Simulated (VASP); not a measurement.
All values below come from PBEsol GGA, VASP's PBE PAW potentials (set 64) (plane waves; VASP 6.6.1).

VASP ran on this input.

POSCAR:
```
Ir3Pd
1.0
  0.0143540411   3.8366599411   3.8425666422
  3.8366599411   0.0143540411   3.8425666422
  1.9255069911   1.9255069911   0.0000000000
Pd Ir
1 3
Cart
  0.0000000000   0.0000000000   0.0000000000
  1.9183299706   0.0071770205   1.9212833211
  0.0071770205   1.9183299706   1.9212833211
  1.9255069911   1.9255069911   3.8425666422
```

INCAR:
```
ALGO  =  Normal
EDIFF  =  1E-6
EDIFFG  =  -0.02
ENCUT  =  400
GGA  =  PS
IBRION  =  2
ISIF  =  3
ISMEAR  =  1
LASPH  =  .TRUE.
LCHARG  =  .FALSE.
LMAXMIX  =  6
LREAL  =  .FALSE.
LWAVE  =  .FALSE.
NELM  =  100
NSW  =  60
PREC  =  Accurate
SIGMA  =  0.1
SYSTEM  =  Ir3Pd
```

**KPOINTS**
```
Automatic mesh
0
Gamma
6 6 12
0 0 0
```

POTCAR, in this order: Pd Ir (PBE.64 set). Program: vasp_std.

Unless said otherwise, spin-orbit coupling is left out, though it shifts the bands of the heavy elements here.

### Question
Estimate the energy per atom (σ→0) and band gap (on the k-mesh).

### Answer

| Quantity | Result |
|---|---|
| energy per atom (σ→0) | -843.8 kJ/mol of atoms |
| band gap (on the k-mesh) | none (metal, semimetal or under 0.01 eV) |

**OSZICAR**
```
...
   4 F= -.34981126E+02 E0= -.34980910E+02  d E =-.625850E-05
       N       E                     dE             d eps       ncg     rms          rms(c)
DAV:   1    -0.349812903115E+02   -0.16361E-03   -0.62847E-03  3872   0.737E-01    0.879E-02
DAV:   2    -0.349812028775E+02    0.87434E-04   -0.40776E-04  4472   0.232E-01    0.534E-02
DAV:   3    -0.349811784520E+02    0.24426E-04   -0.22991E-04  5534   0.221E-01    0.321E-02
DAV:   4    -0.349811639150E+02    0.14537E-04   -0.58324E-05  5048   0.873E-02    0.113E-02
DAV:   5    -0.349811632789E+02    0.63614E-06   -0.69956E-06  4356   0.326E-02
   5 F= -.34981163E+02 E0= -.34980942E+02  d E =-.432491E-04
```

The structure was generated: Ir3Pd was put into an ordered model structure (Cmmm), which need not be its known phase. This run relaxes it. Symmetry was kept, so distortions that lower it aren't found. The start is the result of an earlier pass. The electron count is odd and the run is not spin-polarised, which forces a metal. VASP warned that the highest band is occupied, so more bands are needed.
